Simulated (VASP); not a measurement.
A convergence study with VASP on LiRh (space group P1): one setting is varied, all else stays as given below, so the limit is that of these other settings. The cell's lengths are 1 % over those of the tabulated start and one atom is moved, so it is off equilibrium.

```
LiRh
1.0
    2.67882     0.00000     0.00000
   -1.33941     2.31993     0.00000
    0.00000     0.00000     4.36987
Li Rh
1 1
Cartesian
 -0.00141  -0.04923   2.22327
  1.40142   0.82254  -0.03833
```

Calculation: PBEsol GGA, VASP's PBE PAW potentials (set 64) (plane waves; VASP 6.6.1). The tightest run used: 550 eV cut-off, 17×17×9 Γ-centred mesh, first-order Methfessel-Paxton smearing of 0.10 eV, potentials Li_sv Rh_pv.

Problem. The settings run are ENCUT = 250; ENCUT = 300; ENCUT = 350; ENCUT = 400; ENCUT = 450; ENCUT = 500; ENCUT = 550. From which on does the energy per atom stay within 0.001 eV/atom of the tightest run?

Solution. From ENCUT = 450 on: it is off by 0.0001 there and by no more than 0.001 in any finer run, while ENCUT = 400 is off by 0.0031.
| setting | E (eV/atom) | pressure (GPa) | largest force (eV/Å) | moment (μB) | plane waves | difference judged (eV/atom) |
|---|---|---|---|---|---|---|
| ENCUT = 250 | -5.8831 | -13.67 | 0.443 | 0.165 | 256 | 0.7250 |
| ENCUT = 300 | -5.3592 | -10.83 | 0.394 | 0.158 | 332 | 0.2011 |
| ENCUT = 350 | -5.1868 | -11.33 | 0.367 | 0.148 | 422 | 0.0287 |
| ENCUT = 400 | -5.1612 | -8.83 | 0.327 | 0.136 | 525 | 0.0031 |
| ENCUT = 450 | -5.1580 | -6.62 | 0.320 | 0.132 | 605 | 0.0001 |
| ENCUT = 500 | -5.1578 | -5.87 | 0.318 | 0.130 | 703 | 0.0003 |
| ENCUT = 550 | -5.1581 | -5.83 | 0.318 | 0.130 | 809 | 0.0000 |

Left out are rungs that failed or repeat a setting and relaxations that didn't move; long series are thinned to 24 rows.

The structure comes from a computed database's LiRh entry; how it stands against other phases isn't given here. The cell was not relaxed at this level, it is distorted from the ideal structure. The spin order is the one that the start imposed; others were not tried in this run.
